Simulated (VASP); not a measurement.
An input for Quantum ESPRESSO's pw.x (written as the equivalent of a VASP run, and not itself run):

```
&CONTROL
  calculation = 'scf'
  pseudo_dir = './pseudo'
  outdir = './out'
  tprnfor = .true.
  tstress = .true.
/
&SYSTEM
  ibrav = 0
  nat = 6
  ntyp = 2
  ecutwfc = 80
  occupations = 'smearing'
  smearing = 'fermi-dirac'
  degauss = 0.00147
  input_dft = 'pbesol'
  noncolin = .true.
  lspinorb = .true.
/
&ELECTRONS
  conv_thr = 7.3e-08
  electron_maxstep = 100
/
ATOMIC_SPECIES
  Hg 200.592 Hg.upf
  Te 127.600 Te.upf
CELL_PARAMETERS angstrom
     4.6554400    0.0000000    0.0000000
    -2.3277200    4.0317290    0.0000000
     0.0000000    0.0000000   10.4231900
ATOMIC_POSITIONS crystal
  Hg   0.3220460  0.3247030 -0.0032910
  Hg   0.6848680 -0.0066640  0.3344550
  Hg   0.0062670  0.6832540  0.6667440
  Te   0.4796730  0.4837490  0.5005120
  Te   0.5105210 -0.0003010  0.8358810
  Te  -0.0033760  0.5152590  0.1656980
K_POINTS automatic
  3 3 2 0 0 0
```

Question: Translate this input to VASP (INCAR, KPOINTS, POSCAR, choice of POTCAR).

Answer: This is not unique; one that fits is 
INCAR:
```
# general
SYSTEM        = HgTe
PREC          = Accurate
ENCUT         = 300
LREAL         = F
LASPH         = T

# electronic loop
EDIFF         = 1E-6
NELM          = 100
ALGO          = Normal
LMAXMIX       = 6

# smearing
ISMEAR        = -1
SIGMA         = 0.02

# functional
GGA           = PS
GGA_COMPAT    = F

# spin
MAGMOM        = 0.0 0.0 0.0 0.0 0.0 0.0 0.0 0.0 0.0 0.0 0.0 0.0 0.0 0.0 0.0 0.0 0.0 0.0
LSORBIT       = T
LNONCOLLINEAR = T

# ions
ISIF          = 2

# output
LWAVE         = F
LCHARG        = F
LORBIT        = 11
```

### POSCAR
```
HgTe
4.655440
  1.0000000000   0.0000000000   0.0000000000
 -0.5000000000   0.8660253381   0.0000000000
  0.0000000000   0.0000000000   2.2389269328
Hg Te
3 3
direct
  0.3220460000   0.3247030000  -0.0032910000
  0.6848680000  -0.0066640000   0.3344550000
  0.0062670000   0.6832540000   0.6667440000
  0.4796730000   0.4837490000   0.5005120000
  0.5105210000  -0.0003010000   0.8358810000
 -0.0033760000   0.5152590000   0.1656980000
```

File KPOINTS:
```
Automatic mesh
0
Gamma
3 3 2
0 0 0
```

POTCAR, in this order: Hg Te (PBE.64 set). Program: vasp_ncl.

What does not carry over: the potentials are each code's own (VASP's PAW set, PseudoDojo norm-conserving files, fully relativistic, in pw.x), so ENCUT and ecutwfc are chosen apart and not converted; conv_thr bounds pw.x's estimated SCF error, while EDIFF bounds the energy change between steps.

The structure comes from a computed database's HgTe entry; how it stands against other phases isn't given here. The cell was not relaxed at this level, atoms are displaced from their ideal sites. The k-mesh is coarse (spacing up to 0.52 per Å, 2π included), so the numbers may not be converged in it. The run is one of a series of settings (GGA_COMPAT = .FALSE., LNONCOLLINEAR = .TRUE., LSORBIT = .TRUE., MAGMOM = 0.0 0.0 0.0 0.0 0.0 0.0 0.0 0.0 0.0 0.0 0.0 0.0 0.0 0.0 0.0 0.0 0.0 0.0, program vasp_ncl against the base run), some of them coarse on purpose.
